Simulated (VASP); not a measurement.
# Cs2AgSbBr6 (Fm-3m) in VASP: further runs

The runs below take Cs2AgSbBr6 through single point, relaxation of cell and atoms, with LDA, PBEsol.

Program: VASP 6.6.1. These are calculated values, not measurements. Logs are shortened: lines on timing, memory, paths and dates and some standing lists are left out, and cuts for length are marked.

## Step 1: The cell of the first run

Symmetry: Fm-3m, No. 225, cubic system. The conventional cell has a = 10.895 Å, b = 10.895 Å, c = 10.895 Å, α = 90.00°, β = 90.00°, γ = 90.00°. Cs (site symmetry -43m) has 12 Br at 3.85 Å and 4 Ag at 4.72 Å and 4 Sb at 4.72 Å within 5.1 Å. Ag (site symmetry m-3m) has 6 Br at 2.69 Å within 3.5 Å. Within 3.6 Å of Sb (site symmetry m-3m) lie 6 Br at 2.76 Å. Within 3.5 Å of Br (site symmetry 4mm) lie 1 Ag at 2.69 Å and 1 Sb at 2.76 Å.

## Step 2: Single point, LDA

File INCAR:

```
PREC = Accurate
ENCUT = 520
EDIFF = 1E-7
ISMEAR = 0
SIGMA = 0.01
LREAL = F
LASPH = T
NELM = 100
ALGO = Normal
ISIF = 2
LWAVE = F
LCHARG = F
GGA = CA
NBANDS = 49
```

File KPOINTS:

```
regular mesh
0
Gamma
  4 4 4
```

File POSCAR:

```
Cs2AgSbBr6
1.0
    0.0000000000      5.4473598168      5.4473598168
    5.4473598168      0.0000000000      5.4473598168
    5.4473598168      5.4473598168      0.0000000000
Cs Ag Sb Br
2 1 1 6
Direct
    0.2500000000      0.2500000000      0.2500000000
    0.7500000000      0.7500000000      0.7500000000
    0.0000000000      0.0000000000      0.0000000000
    0.5000000000      0.5000000000      0.5000000000
    0.7529859750      0.2470140250      0.2470140250
    0.2470140250      0.7529859750      0.7529859750
    0.2470140250      0.7529859750      0.2470140250
    0.7529859750      0.2470140250      0.7529859750
    0.2470140250      0.2470140250      0.7529859750
    0.7529859750      0.7529859750      0.2470140250
```

Potentials or basis: VASP PAW LDA potentials, release 64 (Cs_sv, Ag, Sb, Br).

Launch:

```bash
cat potpaw_LDA.64/Cs_sv/POTCAR potpaw_LDA.64/Ag/POTCAR potpaw_LDA.64/Sb/POTCAR potpaw_LDA.64/Br/POTCAR > POTCAR
mpirun -np 1 vasp_std > vasp.out
```

OUTCAR:

```text
PREC = Accurate
   ENCUT = 520
   EDIFF = 1E-7
   ISMEAR = 0
   LREAL = F
   LASPH = T
   NELM = 100
   ISIF = 2
   GGA = CA

 ion  position               nearest neighbor table
   1  0.250  0.250  0.250-
   2  0.750  0.750  0.750-
   3  0.000  0.000  0.000-   5 2.69   6 2.69   7 2.69   8 2.69   9 2.69  10 2.69
   4  0.500  0.500  0.500-   5 2.76   6 2.76   7 2.76   8 2.76   9 2.76  10 2.76
   5  0.753  0.247  0.247-   3 2.69   4 2.76
   6  0.247  0.753  0.753-   3 2.69   4 2.76
   7  0.247  0.753  0.247-   3 2.69   4 2.76
   8  0.753  0.247  0.753-   3 2.69   4 2.76
   9  0.247  0.247  0.753-   3 2.69   4 2.76
  10  0.753  0.753  0.247-   3 2.69   4 2.76

  LATTYP: Found a face centered cubic cell.
 ALAT       =    10.8947196336

  Lattice vectors:

 A1 = (   0.0000000000,   5.4473598168,   5.4473598168)
 A2 = (   5.4473598168,   0.0000000000,   5.4473598168)
 A3 = (   5.4473598168,   5.4473598168,   0.0000000000)

Analysis of symmetry for initial positions (statically):
=====================================================================
 Subroutine PRICEL returns:
 Original cell was already a primitive cell.

 Routine SETGRP: Setting up the symmetry group for a
 face centered cubic supercell.

 Subroutine GETGRP returns: Found 48 space group operations
 (whereof 48 operations were pure point group operations)
 out of a pool of 48 trial point group operations.

The static configuration has the point symmetry O_h .

Analysis of symmetry for dynamics (positions and initial velocities):
=====================================================================
 Subroutine PRICEL returns:
 Original cell was already a primitive cell.

 Routine SETGRP: Setting up the symmetry group for a
 face centered cubic supercell.

 Subroutine GETGRP returns: Found 48 space group operations
 (whereof 48 operations were pure point group operations)
 out of a pool of 48 trial point group operations.

The dynamic configuration has the point symmetry O_h .

 Subroutine INISYM returns: Found 48 space group operations
 (whereof 48 operations are pure point group operations),
 and found     1 'primitive' translations

----------------------------------------------------------------------------------------

                                     Primitive cell

  volume of cell :     323.2870

  direct lattice vectors                    reciprocal lattice vectors
     0.000000000  5.447359817  5.447359817    -0.091787585  0.091787585  0.091787585
     5.447359817  0.000000000  5.447359817     0.091787585 -0.091787585  0.091787585
     5.447359817  5.447359817  0.000000000     0.091787585  0.091787585 -0.091787585

  length of vectors
     7.703730132  7.703730132  7.703730132     0.158980760  0.158980760  0.158980760

  position of ions in fractional coordinates (direct lattice)
     0.250000000  0.250000000  0.250000000
     0.750000000  0.750000000  0.750000000
     0.000000000  0.000000000  0.000000000
     0.500000000  0.500000000  0.500000000
     0.752985975  0.247014025  0.247014025
     0.247014025  0.752985975  0.752985975
     0.247014025  0.752985975  0.247014025
     0.752985975  0.247014025  0.752985975
     0.247014025  0.247014025  0.752985975
     0.752985975  0.752985975  0.247014025

  ion indices of the primitive-cell ions
   primitive index   ion index
                 1           1
                 2           2
                 3           3
                 4           4
                 5           5
                 6           6
                 7           7
                 8           8
                 9           9
                10          10

----------------------------------------------------------------------------------------

 KPOINTS: regular mesh

Automatic generation of k-mesh.
 Grid dimensions read from file:
 generate k-points for:    4    4    4

 Generating k-lattice:

  Cartesian coordinates                     Fractional coordinates (reciprocal lattice)
    -0.022946896  0.022946896  0.022946896     0.250000000  0.000000000  0.000000000
     0.022946896 -0.022946896  0.022946896     0.000000000  0.250000000  0.000000000
     0.022946896  0.022946896 -0.022946896     0.000000000  0.000000000  0.250000000

  Length of vectors
     0.039745190  0.039745190  0.039745190

  Shift w.r.t. Gamma in fractional coordinates (k-lattice)
     0.000000000  0.000000000  0.000000000

 Subroutine IBZKPT returns following result:
 ===========================================

 Found      8 irreducible k-points:

 Following reciprocal coordinates:
            Coordinates               Weight
  0.000000  0.000000  0.000000      1.000000
  0.250000  0.000000  0.000000      8.000000
  0.500000  0.000000  0.000000      4.000000
  0.250000  0.250000  0.000000      6.000000
  0.500000  0.250000  0.000000     24.000000
 -0.250000  0.250000  0.000000     12.000000
  0.500000  0.500000  0.000000      3.000000
 -0.250000  0.500000  0.250000      6.000000
[... 32 lines left out ...]
   EFERMI =   0.00;   METHOD = LEGACY
   ISMEAR =     0;   SIGMA  =   0.01  broadening in eV -4-tet -1-fermi 0-gaus
   EFERMI_NEDOS =   21; number of points for ismear=-14 and -15
   IALGO  =     38    algorithm
   IMIX   =      4    mixing-type and parameters
     AMIX     =   0.40;   BMIX     =  1.00
     AMIX_MAG =   1.60;   BMIX_MAG =  1.00
  volume/ion in A,a.u.               =      32.33       218.16
  Fermi-wavevector in a.u.,A,eV,Ry     =   1.010377  1.909335 13.889657  1.020861
  Thomas-Fermi vector in A             =   2.143362
   LORBIT       =      0    0 simple, 1 ext, 2 COOP (PROOUT), +10 PAW based schemes
   GGA     = CA    functional components
   LHFCALC =     F    Hartree Fock is set to
   AEXX    =    0.0000 exact exchange contribution
   IVDW    =     0    specifies the selected vdW correction
   LEPSILON=     F    determine dielectric tensor
   LRPA    =     F    only Hartree local field effects (RPA)
 non-spin polarized calculation
 Gauss-broadening in eV      SIGMA  =   0.01
  energy-cutoff  :      520.00
  volume of cell :      323.29
 maximum number of plane-waves:      8744
 NGX is ok and might be reduce to    60
   NGX = 29   NGY = 29   NGZ = 29

 number of electron      76.0000003 magnetization

 Free energy of the ion-electron system (eV)
  ---------------------------------------------------
  ext. energy  EPLUGINS =         0.00000000
  ---------------------------------------------------
  free energy    TOTEN  =       -34.21678924 eV

  energy without entropy =      -34.21678924  energy(sigma->0) =      -34.21678924

 E-fermi :   2.4578     XC(G=0):  -8.8939

 val. band max:        2.4145619734   @ k =   0.5000   0.5000   0.0000
 cond. band min:       2.8993932547   @ k =   0.5000   0.0000   0.0000
 fundamental gap:      0.4848312813
 Fermi energy:         2.4578452381

 k-point     1 :       0.0000    0.0000    0.0000
  band No.  band energies     occupation
      1     -18.7273      2.00000
      2     -18.7150      2.00000
      3     -13.1514      2.00000
      4     -12.5197      2.00000
      5     -12.5197      2.00000
      6     -12.5197      2.00000
[... 41 lines left out ...]
     48       6.9418      0.00000
     49       7.3778      0.00000

 k-point     2 :       0.2500    0.0000    0.0000
  band No.  band energies     occupation
      1     -18.7251      2.00000
      2     -18.7164      2.00000
      3     -13.0890      2.00000
      4     -12.6188      2.00000
      5     -12.4982      2.00000
      6     -12.4982      2.00000
[... 41 lines left out ...]
     48       7.3184      0.00000
     49       7.5690      0.00000

 k-point     3 :       0.5000    0.0000    0.0000
  band No.  band energies     occupation
      1     -18.7204      2.00000
      2     -18.7204      2.00000
      3     -12.9824      2.00000
      4     -12.7610      2.00000
      5     -12.4660      2.00000
      6     -12.4660      2.00000
[... 249 lines left out ...]
     48       7.9746      0.00000
     49       8.4477      0.00000

 k-point     8 :      -0.2500    0.5000    0.2500
  band No.  band energies     occupation
      1     -18.7201      2.00000
      2     -18.7201      2.00000
      3     -12.9558      2.00000
      4     -12.6932      2.00000
      5     -12.5295      2.00000
      6     -12.5295      2.00000
[... 41 lines left out ...]
     48       7.8057      0.00000
     49       8.1554      0.00000

------------------------ aborting loop because EDIFF is reached ----------------------------------------

  FORCE on cell =-STRESS in cart. coord.  units (eV):
  Direction    XX          YY          ZZ          XY          YZ          ZX
  --------------------------------------------------------------------------------------
  -------------------------------------------------------------------------------------
  Total        0.1232638      0.1232638      0.1232638     -0.0000000      0.0000000      0.0000000
  in kB        0.6108830      0.6108830      0.6108830     -0.0000000      0.0000000      0.0000000
  external PRESSURE =       0.6108830 kB  Pullay stress =       0.0000000 kB

 VOLUME and BASIS-vectors are now :
 -----------------------------------------------------------------------------
  energy-cutoff  :      520.00
  volume of cell :      323.29
      direct lattice vectors                 reciprocal lattice vectors
     0.000000000  5.447359817  5.447359817    -0.091787585  0.091787585  0.091787585
     5.447359817  0.000000000  5.447359817     0.091787585 -0.091787585  0.091787585
     5.447359817  5.447359817  0.000000000     0.091787585  0.091787585 -0.091787585

 POSITION                                       TOTAL-FORCE (eV/Angst)
 -----------------------------------------------------------------------------------
      2.72368      2.72368      2.72368         0.000000      0.000000      0.000000
      8.17104      8.17104      8.17104        -0.000000     -0.000000     -0.000000
      0.00000      0.00000      0.00000         0.000000      0.000000     -0.000000
      5.44736      5.44736      5.44736        -0.000000      0.000000      0.000000
      2.69115      5.44736      5.44736        -0.001456      0.000000      0.000000
      8.20357      5.44736      5.44736         0.001456      0.000000      0.000000
      5.44736      2.69115      5.44736         0.000000     -0.001456      0.000000
      5.44736      8.20357      5.44736         0.000000      0.001456      0.000000
      5.44736      5.44736      2.69115         0.000000      0.000000     -0.001456
      5.44736      5.44736      8.20357         0.000000      0.000000      0.001456
 -----------------------------------------------------------------------------------
    total drift:                                0.000000     -0.000000     -0.000000

  FREE ENERGIE OF THE ION-ELECTRON SYSTEM (eV)
  ---------------------------------------------------
  free  energy   TOTEN  =       -34.2167892427 eV

  energy  without entropy=      -34.2167892427  energy(sigma->0) =      -34.21678924
```

Run time: 2.4 min. Hardware: 1 thread of AMD EPYC 9R45 (Zen 5), shared host; peak memory 0.42 GiB.

Results:

| Property | Result |
| --- | --- |
| Free energy | -34.2168 eV |
| Pressure | 0.1 GPa |
| Band gap on the k mesh | 0.48 eV (least direct gap 1.89 eV) |

Caveat: semilocal functionals underestimate gaps, and a narrow one can read as zero; spin-orbit coupling is left out, which moves the levels of the heavy elements.

## Step 3: Relaxation of cell and atoms, LDA

This run uses another cell than the first one, of 34.97 Å³/atom.

File INCAR:

```
SYSTEM = Cs2AgSbBr6
PREC     = Accurate       ! precision mode
ENCUT    = 600            ! plane-wave cutoff, eV
EDIFF    = 1E-7           ! SCF threshold, eV
ISMEAR   = 0              ! smearing method
SIGMA    = 0.01           ! smearing width, eV
LREAL    = .False.        ! projectors in reciprocal space
LASPH    = .True.         ! aspherical terms in the spheres
NELM     = 100            ! most SCF steps
ALGO     = Normal         ! electronic algorithm
ISIF     = 3              ! what is computed and relaxed
LWAVE    = .False.        ! write WAVECAR
LCHARG   = .False.        ! write CHGCAR
GGA      = CA             ! functional
IBRION   = 2              ! ionic algorithm
NSW      = 80             ! ionic steps
EDIFFG   = -0.005         ! ionic threshold
```

File KPOINTS:

```
regular mesh
0
Gamma
  4 4 4
  0 0 0
```

File POSCAR:

```
Cs2AgSbBr6
1.0
    0.0000000000      5.5920000000      5.5920000000
    5.5920000000      0.0000000000      5.5920000000
    5.5920000000      5.5920000000      0.0000000000
Cs Ag Sb Br
2 1 1 6
Direct
    0.2500000000      0.2500000000      0.2500000000
    0.7500000000      0.7500000000      0.7500000000
    0.0000000000      0.0000000000      0.0000000000
    0.5000000000      0.5000000000      0.5000000000
    0.7500000000      0.2500000000      0.2500000000
    0.2500000000      0.7500000000      0.7500000000
    0.2500000000      0.7500000000      0.2500000000
    0.7500000000      0.2500000000      0.7500000000
    0.2500000000      0.2500000000      0.7500000000
    0.7500000000      0.7500000000      0.2500000000
```

Potentials or basis: VASP PAW LDA potentials, release 64 (Cs_sv, Ag, Sb, Br).

Launch:

```bash
cat potpaw_LDA.64/Cs_sv/POTCAR potpaw_LDA.64/Ag/POTCAR potpaw_LDA.64/Sb/POTCAR potpaw_LDA.64/Br/POTCAR > POTCAR
mpirun -np 1 vasp_std > vasp.out
```

Wall time 12 min (1 thread of AMD EPYC 9R45 (Zen 5), shared host); peak memory 0.53 GiB.

The run converged. Its results:

* Free energy: -34.2182 eV
* Relaxed volume: 32.41 Å³/atom
* Relaxed cell: a = 7.710 Å, b = 7.710 Å, c = 7.710 Å, α = 60.00°, β = 60.00°, γ = 60.00°
* Space group after relaxing (to 0.1 Å): Fm-3m (No. 225)
* Energy gained by relaxing: 18.9 meV/atom
* Ionic steps: 7
* Pressure after relaxing: 0.0 GPa
* Band gap on the k mesh: 0.49 eV (least direct gap 1.89 eV)

Step by step:
| step | energy change (eV) | largest force (eV/Å) | pressure (GPa) | volume (Å³) |
| --- | --- | --- | --- | --- |
| 1 | 0.0000 | 0.1044 | -2.01 | 349.73 |
| 2 | -0.1657 | 0.2421 | -0.23 | 327.97 |
| 3 | -0.1683 | 0.2604 | 0.05 | 325.14 |
| 4 | -0.1837 | 0.1339 | 0.05 | 324.25 |
| 5 | -0.1890 | 0.0015 | 0.06 | 323.33 |
| 6 | -0.1890 | 0.0066 | 0.06 | 323.37 |
| 7 | -0.1891 | 0.0023 | -0.02 | 324.07 |

Final structure:
```yaml
crystal:
  lattice:
    - [0.00000, 5.45173, 5.45173]
    - [5.45173, 0.00000, 5.45173]
    - [5.45173, 5.45173, 0.00000]
  atoms:
    - { symbol: Cs, position: [0.25000, 0.25000, 0.25000] }
    - { symbol: Cs, position: [0.75000, 0.75000, 0.75000] }
    - { symbol: Ag, position: [0.00000, 0.00000, 0.00000] }
    - { symbol: Sb, position: [0.50000, 0.50000, 0.50000] }
    - { symbol: Br, position: [0.75293, 0.24707, 0.24707] }
    - { symbol: Br, position: [0.24707, 0.75293, 0.75293] }
    - { symbol: Br, position: [0.24707, 0.75293, 0.24707] }
    - { symbol: Br, position: [0.75293, 0.24707, 0.75293] }
    - { symbol: Br, position: [0.24707, 0.24707, 0.75293] }
    - { symbol: Br, position: [0.75293, 0.75293, 0.24707] }
```

Levels at points of the mesh, in eV from the valence-band top:
| k point | band 34 | band 35 | band 36 | band 37 | band 38 | band 39 | band 40 | band 41 | band 42 | band 43 |
| --- | --- | --- | --- | --- | --- | --- | --- | --- | --- | --- |
| (0.00, 0.00, 0.00) | -1.72 | -1.72 | -1.72 | -1.13 | -1.13 | 1.49 | 1.49 | 1.49 | 2.96 | 3.62 |
| (0.50, 0.00, 0.00) | -2.11 | -2.11 | -1.76 | -1.76 | -1.60 | 0.49 | 3.14 | 3.14 | 4.32 | 4.41 |
| (0.50, 0.50, 0.00) | -2.16 | -2.16 | -1.75 | -1.14 | 0.00 | 2.04 | 2.04 | 2.42 | 4.15 | 4.67 |

Caveat: semilocal functionals underestimate gaps, and a narrow one can read as zero; spin-orbit coupling is left out, which moves the levels of the heavy elements.

## Step 4: Single point, PBEsol

This run uses another cell than the first one, of 34.03 Å³/atom.

File INCAR:

```
SYSTEM = Cs2AgSbBr6
PREC     = Accurate       ! precision mode
ENCUT    = 520            ! plane-wave cutoff, eV
EDIFF    = 1E-6           ! SCF threshold, eV
ISMEAR   = 0              ! smearing method
SIGMA    = 0.01           ! smearing width, eV
LREAL    = .FALSE.        ! projectors in reciprocal space
LASPH    = .TRUE.         ! aspherical terms in the spheres
NELM     = 100            ! most SCF steps
ALGO     = Normal         ! electronic algorithm
ISIF     = 2              ! what is computed and relaxed
LWAVE    = .FALSE.        ! write WAVECAR
LCHARG   = .TRUE.         ! write CHGCAR
GGA      = PS             ! functional
LELF     = .TRUE.         ! ELF
LVHAR    = .TRUE.       
NBANDS   = 49             ! bands
```

File KPOINTS:

```
regular mesh
0
G
  4 4 4
  0 0 0
```

File POSCAR:

```
Cs2AgSbBr6
1.0
    0.0000000000      5.5411487335      5.5411487335
    5.5411487335      0.0000000000      5.5411487335
    5.5411487335      5.5411487335      0.0000000000
Cs Ag Sb Br
2 1 1 6
Direct
    0.2500000000      0.2500000000      0.2500000000
    0.7500000000      0.7500000000      0.7500000000
    0.0000000000      0.0000000000      0.0000000000
    0.5000000000      0.5000000000      0.5000000000
    0.7514397523      0.2485602477      0.2485602477
    0.2485602477      0.7514397523      0.7514397523
    0.2485602477      0.7514397523      0.2485602477
    0.7514397523      0.2485602477      0.7514397523
    0.2485602477      0.2485602477      0.7514397523
    0.7514397523      0.7514397523      0.2485602477
```

Potentials or basis: VASP PAW PBE potentials, release 64 (Cs_sv, Ag, Sb, Br).

Launch:

```bash
cat potpaw_PBE.64/Cs_sv/POTCAR potpaw_PBE.64/Ag/POTCAR potpaw_PBE.64/Sb/POTCAR potpaw_PBE.64/Br/POTCAR > POTCAR
mpirun -np 1 vasp_std > vasp.out
```

It took 2.3 min on 1 thread of AMD EPYC 9R45 (Zen 5), shared host; peak memory 0.55 GiB.

It converged, with:

| Item | Value |
| --- | --- |
| Free energy | -31.6671 eV |
| Pressure | 0.0 GPa |
| Band gap on the k mesh | 0.63 eV (least direct gap 1.93 eV) |

Levels at points of the mesh, in eV from the valence-band top:
```
           k point  band 34  band 35  band 36  band 37  band 38  band 39  band 40  band 41  band 42  band 43
(0.00, 0.00, 0.00)    -1.57    -1.57    -1.57    -1.06    -1.06     1.65     1.65     1.65     3.23     4.01
(0.50, 0.00, 0.00)    -1.92    -1.92    -1.62    -1.62    -1.43     0.63     3.15     3.15     4.54     4.67
(0.50, 0.50, 0.00)    -1.96    -1.96    -1.59    -1.07     0.00     2.16     2.16     2.52     4.06     4.89
```

Caveat: semilocal functionals underestimate gaps, and a narrow one can read as zero; the PAW data sets were made with another functional, which shifts forces and pressure a little; spin-orbit coupling is left out, which moves the levels of the heavy elements. A k mesh can miss the band edges.

## Step 5: The runs side by side

```csv
task,level,potentials or basis,cell,cutoff (eV),gap on the mesh (eV),pressure (GPa)
single point,LDA,"VASP PAW LDA potentials, release 64 (Cs_sv, Ag, Sb, Br)","a = 7.704 Å, angles 60.0°, 10 atoms, atomic positions A",520,0.48,0.1
relaxation of cell and atoms,LDA,"VASP PAW LDA potentials, release 64 (Cs_sv, Ag, Sb, Br)","relaxed from a = 7.908 Å, angles 60.0°, 10 atoms, atomic positions B",600,0.49,0.0
single point,PBEsol,"VASP PAW PBE potentials, release 64 (Cs_sv, Ag, Sb, Br)","a = 7.836 Å, angles 60.0°, 10 atoms, atomic positions C",520,0.63,0.0
```

Alike in all rows: no spin polarisation; k mesh 4 × 4 × 4; smearing gaussian 0.01 eV.

Caveats: semilocal functionals underestimate gaps, and a narrow one can read as zero; spin-orbit coupling is left out, which moves the levels of the heavy elements; the PAW data sets were made with another functional, which shifts forces and pressure a little (at least some runs).

Absolute energies hang on the potentials; compare differences alone.
